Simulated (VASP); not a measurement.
Output of a VASP run:

File OSZICAR:
```
       N       E                     dE             d eps       ncg     rms          rms(c)
DAV:   1     0.103839136716E+03    0.10384E+03   -0.76027E+03  2470   0.139E+03
DAV:   2     0.200799501084E+01   -0.10183E+03   -0.95391E+02  2500   0.260E+02
DAV:   3    -0.549942078708E+01   -0.75074E+01   -0.73942E+01  3356   0.814E+01
DAV:   4    -0.576110586181E+01   -0.26169E+00   -0.26154E+00  3036   0.136E+01
DAV:   5    -0.576858307574E+01   -0.74772E-02   -0.74770E-02  3562   0.238E+00    0.527E+00
DAV:   6    -0.569180292392E+01    0.76780E-01   -0.35174E+00  2618   0.535E+01    0.341E+00
DAV:   7    -0.555000036137E+01    0.14180E+00   -0.79269E-01  2625   0.319E+01    0.170E+00
DAV:   8    -0.555276831529E+01   -0.27680E-02   -0.49866E-02  3622   0.381E+00    0.485E-01
DAV:   9    -0.554970013867E+01    0.30682E-02   -0.15526E-02  3156   0.390E+00    0.144E-01
DAV:  10    -0.554986901410E+01   -0.16888E-03   -0.72907E-04  3036   0.273E-01    0.660E-02
DAV:  11    -0.554990636527E+01   -0.37351E-04   -0.39354E-04  3108   0.602E-01    0.292E-02
DAV:  12    -0.554990426956E+01    0.20957E-05   -0.33968E-05  3930   0.119E-01    0.249E-02
DAV:  13    -0.554990290118E+01    0.13684E-05   -0.37390E-06  3755   0.492E-02    0.950E-03
DAV:  14    -0.554990296546E+01   -0.64274E-07   -0.54674E-06  3435   0.677E-02    0.260E-03
DAV:  15    -0.554990320839E+01   -0.24293E-06   -0.59755E-07  3427   0.824E-03    0.390E-03
DAV:  16    -0.554990315316E+01    0.55229E-07   -0.16625E-08  1430   0.251E-03
   1 F= -.55499032E+01 E0= -.55499032E+01  d E =-.190289E-11
```

File OUTCAR:
```
------------------------ aborting loop because EDIFF is reached ----------------------------------------
  FORCE on cell =-STRESS in cart. coord.  units (eV):
  Direction    XX          YY          ZZ          XY          YZ          ZX
  --------------------------------------------------------------------------------------
  Total        0.1250372      0.1250372      0.0860005     -0.3227088      0.0000000      0.0000000
  in kB        3.5817224      3.5817224      2.4635075     -9.2440779      0.0000000      0.0000000
  external PRESSURE =       3.2089841 kB  Pullay stress =       0.0000000 kB
  volume of cell :       55.93
      direct lattice vectors                 reciprocal lattice vectors
     0.000000000  3.035353498  3.035353498    -0.164725460  0.164725460  0.164725460
     3.035353498  0.000000000  3.035353498     0.164725460 -0.164725460  0.164725460
     3.035353498  3.035353498  0.000000000     0.164725460  0.164725460 -0.164725460
 POSITION                                       TOTAL-FORCE (eV/Angst)
 -----------------------------------------------------------------------------------
      3.03535      3.03535      5.97071         0.000000      0.000000      0.241609
      1.51768      1.51768      1.51768         0.000000      0.000000     -0.241609
 -----------------------------------------------------------------------------------
    total drift:                               -0.000001     -0.000001      0.000332
  FREE ENERGIE OF THE ION-ELECTRON SYSTEM (eV)
  ---------------------------------------------------
  free  energy   TOTEN  =        -5.5499031532 eV

  energy  without entropy=       -5.5499031532  energy(sigma->0) =       -5.54990315
```
(Selected blocks of OUTCAR.)

**POSCAR**
```
CuI
1
    0.0000000000     3.0353534981     3.0353534981
    3.0353534981     0.0000000000     3.0353534981
    3.0353534981     3.0353534981    -0.0000000000
Cu I
1 1
Direct
  0.9835274540  -0.0164725460   0.0164725460
  0.2500000000   0.2500000000   0.2500000000
```

Write an INCAR and KPOINTS that could have produced this output.

This is not unique; one that fits is the input of the run itself, PBE GGA, plane waves, VASP's PBE PAW potentials (set 64).

**INCAR**
```
SYSTEM  =  CuI
PREC  =  Accurate; ENCUT  =  480; LREAL  =  F
LASPH  =  T
EDIFF  =  1E-7; NELM  =  100; ALGO  =  Normal
LMAXMIX  =  4
ISMEAR  =  0; SIGMA  =  0.05
GGA  =  PE
ISIF  =  2
LWAVE  =  F; LCHARG  =  F
```

### KPOINTS
```
Automatic mesh
0
Gamma
8 8 8
0 0 0
```

POTCAR, in this order: Cu I (PBE.64 set). Program: vasp_std.

The compound is CuI in the zinc blende structure. This cell was strained or had an atom moved on purpose.
